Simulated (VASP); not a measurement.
Method: PBEsol GGA, VASP's PBE PAW potentials (set 64) (plane waves; VASP).

Input for VASP

KPOINTS:
```
kpoints
0
gamma
6 6 4
0 0 0
```

**INCAR**
```
SYSTEM = PbI2
PREC = Accurate; ENCUT = 400; LREAL = .FALSE.
LASPH = .TRUE.
EDIFF = 1E-6; NELM = 100; ALGO = Normal
LMAXMIX = 4
ISMEAR = 0; SIGMA = 0.05
GGA = PS
IBRION = 2; NSW = 60; ISIF = 3
EDIFFG = -0.01
LWAVE = .FALSE.; LCHARG = .FALSE.
```

File POSCAR:
```
PbI2
1.0
  2.2800000000  -3.9490760000   0.0000000000
  2.2800000000   3.9490760000   0.0000000000
  0.0000000000   0.0000000000   6.9800000000
Pb I
1 2
Cart
  0.0000000000   0.0000000000   0.0000000000
  2.2800000000   1.3163612994   1.8706400000
  2.2800000000  -1.3163612994   5.1093600000
```

POTCAR, in this order: Pb_d I (PBE.64 set). Program: vasp_std.

What VASP printed:

**OSZICAR**
```
       N       E                     dE             d eps       ncg     rms          rms(c)
DAV:   1     0.209881818196E+03    0.20988E+03   -0.10337E+04   864   0.112E+03
DAV:   2     0.876966091445E+01   -0.20111E+03   -0.19661E+03  1006   0.300E+02
DAV:   3    -0.890264478966E+01   -0.17672E+02   -0.17296E+02  1070   0.963E+01
DAV:   4    -0.949364214670E+01   -0.59100E+00   -0.58973E+00  1206   0.223E+01
DAV:   5    -0.950410357572E+01   -0.10461E-01   -0.10461E-01  1038   0.223E+00    0.368E+00
DAV:   6    -0.934175019199E+01    0.16235E+00   -0.41240E-01  1096   0.488E+00    0.241E+00
DAV:   7    -0.933493666556E+01    0.68135E-02   -0.15735E-01  1044   0.219E+00    0.952E-01
DAV:   8    -0.933512312299E+01   -0.18646E-03   -0.21175E-02   938   0.138E+00    0.211E-01
DAV:   9    -0.933516303068E+01   -0.39908E-04   -0.23706E-03   952   0.402E-01    0.896E-02
DAV:  10    -0.933522263357E+01   -0.59603E-04   -0.25749E-04   928   0.139E-01    0.239E-02
DAV:  11    -0.933523041085E+01   -0.77773E-05   -0.32474E-05  1046   0.361E-02    0.118E-02
DAV:  12    -0.933523012183E+01    0.28902E-06   -0.77416E-06   984   0.199E-02
   1 F= -.93352301E+01 E0= -.93352301E+01  d E =-.933523E+01
       N       E                     dE             d eps       ncg     rms          rms(c)
DAV:   1    -0.936297165561E+01   -0.27741E-01   -0.81195E-01  1074   0.124E+01    0.891E-01
DAV:   2    -0.934082917228E+01    0.22142E-01   -0.46056E-02  1108   0.306E+00    0.346E-01
DAV:   3    -0.933663134823E+01    0.41978E-02   -0.15513E-02  1102   0.160E+00    0.119E-01
DAV:   4    -0.933660085854E+01    0.30490E-04   -0.32736E-04  1080   0.142E-01    0.103E-01
DAV:   5    -0.933658745919E+01    0.13399E-04   -0.10798E-04  1084   0.104E-01    0.339E-02
DAV:   6    -0.933659011770E+01   -0.26585E-05   -0.10947E-05  1102   0.285E-02    0.680E-03
DAV:   7    -0.933659015943E+01   -0.41727E-07   -0.59321E-07   572   0.592E-03
   2 F= -.93365902E+01 E0= -.93365902E+01  d E =-.136004E-02
       N       E                     dE             d eps       ncg     rms          rms(c)
DAV:   1    -0.933692852041E+01   -0.33840E-03   -0.99350E-03  1074   0.140E+00    0.972E-02
DAV:   2    -0.933666381300E+01    0.26471E-03   -0.55317E-04  1106   0.334E-01    0.380E-02
DAV:   3    -0.933661196659E+01    0.51846E-04   -0.18876E-04  1104   0.177E-01    0.131E-02
DAV:   4    -0.933661083909E+01    0.11275E-05   -0.39442E-06  1032   0.158E-02    0.115E-02
DAV:   5    -0.933660962807E+01    0.12110E-05   -0.99151E-07   434   0.114E-02    0.260E-03
DAV:   6    -0.933660939023E+01    0.23784E-06   -0.43859E-07   432   0.783E-03
   3 F= -.93366094E+01 E0= -.93366094E+01  d E =-.137927E-02
       N       E                     dE             d eps       ncg     rms          rms(c)
DAV:   1    -0.933681849062E+01   -0.20886E-03   -0.90697E-03   898   0.852E-01    0.587E-02
DAV:   2    -0.933674207128E+01    0.76419E-04   -0.36981E-04   954   0.215E-01    0.301E-02
DAV:   3    -0.933670564427E+01    0.36427E-04   -0.85942E-05   974   0.126E-01    0.122E-02
DAV:   4    -0.933670326543E+01    0.23788E-05   -0.88120E-06  1134   0.285E-02    0.518E-03
DAV:   5    -0.933670280666E+01    0.45877E-06   -0.48944E-07   436   0.121E-02
   4 F= -.93367028E+01 E0= -.93367028E+01  d E =-.934164E-04
       N       E                     dE             d eps       ncg     rms          rms(c)
DAV:   1    -0.933798542730E+01   -0.12822E-02   -0.81639E-02   902   0.256E+00    0.176E-01
DAV:   2    -0.933729363527E+01    0.69179E-03   -0.33268E-03   954   0.635E-01    0.898E-02
DAV:   3    -0.933696607033E+01    0.32756E-03   -0.77059E-04   976   0.369E-01    0.360E-02
DAV:   4    -0.933694695326E+01    0.19117E-04   -0.73966E-05  1172   0.849E-02    0.153E-02
DAV:   5    -0.933694458332E+01    0.23699E-05   -0.80782E-06  1174   0.363E-02    0.714E-03
DAV:   6    -0.933694482857E+01   -0.24525E-06   -0.10152E-06   472   0.894E-03
   5 F= -.93369448E+01 E0= -.93369448E+01  d E =-.335438E-03
       N       E                     dE             d eps       ncg     rms          rms(c)
DAV:   1    -0.934140736483E+01   -0.44628E-02   -0.32537E-01   902   0.512E+00    0.352E-01
DAV:   2    -0.933865738131E+01    0.27500E-02   -0.13241E-02   954   0.123E+00    0.179E-01
DAV:   3    -0.933734566715E+01    0.13117E-02   -0.30280E-03   976   0.717E-01    0.716E-02
DAV:   4    -0.933726913751E+01    0.76530E-04   -0.28094E-04  1174   0.166E-01    0.304E-02
DAV:   5    -0.933726125138E+01    0.78861E-05   -0.32169E-05  1188   0.732E-02    0.140E-02
DAV:   6    -0.933726240644E+01   -0.11551E-05   -0.47845E-06   886   0.179E-02    0.431E-03
DAV:   7    -0.933726274186E+01   -0.33543E-06   -0.24942E-07   462   0.639E-03
   6 F= -.93372627E+01 E0= -.93372627E+01  d E =-.653352E-03
       N       E                     dE             d eps       ncg     rms          rms(c)
DAV:   1    -0.935365288086E+01   -0.16390E-01   -0.12903E+00   902   0.102E+01    0.697E-01
DAV:   2    -0.934285676968E+01    0.10796E-01   -0.52219E-02   946   0.241E+00    0.356E-01
DAV:   3    -0.933764415632E+01    0.52126E-02   -0.11805E-02   978   0.136E+00    0.141E-01
DAV:   4    -0.933732372609E+01    0.32043E-03   -0.10455E-03  1192   0.320E-01    0.605E-02
DAV:   5    -0.933729560241E+01    0.28124E-04   -0.13178E-04  1172   0.143E-01    0.268E-02
DAV:   6    -0.933730063945E+01   -0.50370E-05   -0.18743E-05   966   0.358E-02    0.834E-03
DAV:   7    -0.933730168169E+01   -0.10422E-05   -0.12024E-06   648   0.127E-02    0.281E-03
DAV:   8    -0.933730214371E+01   -0.46202E-06   -0.53074E-07   492   0.643E-03
   7 F= -.93373021E+01 E0= -.93373021E+01  d E =-.692753E-03
       N       E                     dE             d eps       ncg     rms          rms(c)
DAV:   1    -0.934110965294E+01   -0.38080E-02   -0.29490E-01   900   0.479E+00    0.336E-01
DAV:   2    -0.933861842207E+01    0.24912E-02   -0.12159E-02   962   0.117E+00    0.169E-01
DAV:   3    -0.933743879162E+01    0.11796E-02   -0.27393E-03   976   0.661E-01    0.697E-02
DAV:   4    -0.933737345675E+01    0.65335E-04   -0.25710E-04  1164   0.158E-01    0.286E-02
DAV:   5    -0.933736923452E+01    0.42222E-05   -0.30223E-05  1212   0.657E-02    0.138E-02
DAV:   6    -0.933737042500E+01   -0.11905E-05   -0.41077E-06   876   0.163E-02    0.381E-03
DAV:   7    -0.933737036364E+01    0.61361E-07   -0.24370E-07   460   0.583E-03
   8 F= -.93373704E+01 E0= -.93373704E+01  d E =-.760973E-03
```

File OUTCAR:
```
------------------------ aborting loop because EDIFF is reached ----------------------------------------
  FORCE on cell =-STRESS in cart. coord.  units (eV):
  Direction    XX          YY          ZZ          XY          YZ          ZX
  --------------------------------------------------------------------------------------
  Total        0.0244629      0.0244629     -0.0126049     -0.0000000      0.0000000     -0.0000000
  in kB        0.3121467      0.3121467     -0.1608383     -0.0000000      0.0000000     -0.0000000
  external PRESSURE =       0.1544850 kB  Pullay stress =       0.0000000 kB
  volume of cell :      125.56
      direct lattice vectors                 reciprocal lattice vectors
     2.266749193 -3.926124926  0.000000000     0.220580204 -0.127352035  0.000000000
     2.266749193  3.926124926  0.000000000     0.220580204  0.127352035 -0.000000000
     0.000000000  0.000000000  7.054433388    -0.000000000  0.000000000  0.141754829
  FREE ENERGIE OF THE ION-ELECTRON SYSTEM (eV)
  ---------------------------------------------------
  free  energy   TOTEN  =        -9.3373703636 eV

  energy  without entropy=       -9.3373703636  energy(sigma->0) =       -9.33737036

 reached required accuracy - stopping structural energy minimisation
```
(Selected blocks of OUTCAR.)

**CONTCAR**
```
PbI2
   1.00000000000000
     2.2667491930087902   -3.9261249262857061    0.0000000000000000
     2.2667491930087902    3.9261249262857061    0.0000000000000000
     0.0000000000000001    0.0000000000000002    7.0544333875733232
  Pb              I
     1     2
Direct
     0.0000000000000000    0.0000000000000000    0.0000000000000000
     0.3333330000000032    0.6666669999999968    0.2648383007111993
     0.6666669999999968    0.3333330000000032    0.7351616992888005
```

Without a dispersion term in the relaxation, distances and binding between the weakly bound layers, chains or molecules are unreliable, and so is what depends on them.

The compound is PbI2 in the 1T layered structure. This run relaxes it. Symmetry was kept, so distortions that lower it aren't found.
